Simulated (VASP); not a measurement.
Here is the system:

```xyz
20
Lattice="3.0030 0.0000 0.0000 0.0000 4.2469 0.0000 0.0000 0.0000 30.1469" Properties=species:S:1:pos:R:3 pbc="T T T"
Mg     0.0000     0.0000     8.4375
Mg     1.5015     2.1235     9.7237
Mg     0.0000     0.0000    11.3373
Mg     1.5015     2.1235    12.8017
Mg     0.0000     0.0000    14.3280
Mg     1.5015     2.1235    15.8189
Mg     0.0000     0.0000    17.3451
Mg     1.5015     2.1235    18.8096
Mg     0.0000     0.0000    20.4232
Mg     1.5015     2.1235    21.7093
O      1.5015     0.0000     9.7853
O      0.0000     2.1235     8.3450
O      1.5015     0.0000    12.8121
O      0.0000     2.1235    11.3162
O      1.5015     0.0000    15.8260
O      0.0000     2.1235    14.3209
O      1.5015     0.0000    18.8307
O      0.0000     2.1235    17.3348
O      1.5015     0.0000    21.8018
O      0.0000     2.1235    20.3616
```

These are PBE GGA, VASP's PBE PAW potentials (set 64) (plane waves; VASP) values and carry that method's errors. Settings: PREC = Normal, LREAL = Auto, 450 eV cut-off, 7×5×1 Γ-centred mesh, Gaussian smearing of 0.050 eV, potentials Mg O.

Question: Estimate the energy per atom (σ→0), band gap (on the k-mesh) with the smallest direct gap where there is one.

Answer: 
```json
{
 "band gap (on the k-mesh)": "2.10 eV",
 "smallest direct gap (on the k-mesh)": "2.10 eV",
 "energy per atom (σ→0)": "-5.786 eV/atom"
}
```

The cell is a thin slab with vacuum, built from MgO (rock salt): (110) face.
